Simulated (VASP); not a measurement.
All values below come from PBE GGA, VASP's PBE PAW potentials (set 64) (plane waves; VASP). Each cell was relaxed at this level.

Question: Which of these has an unstable (imaginary) mode at Γ?
A. TlCl, Pm-3m (221)
B. TiCo, Pm-3m (221)
C. KTaO3, Pm-3m (221)
D. CdTe, F-43m (216)

Answer: C, KTaO3, Pm-3m (221). Its optical Γ-point modes are 69i (×3), 179 (×3), 263 (×3), 505 (×3) cm⁻¹.
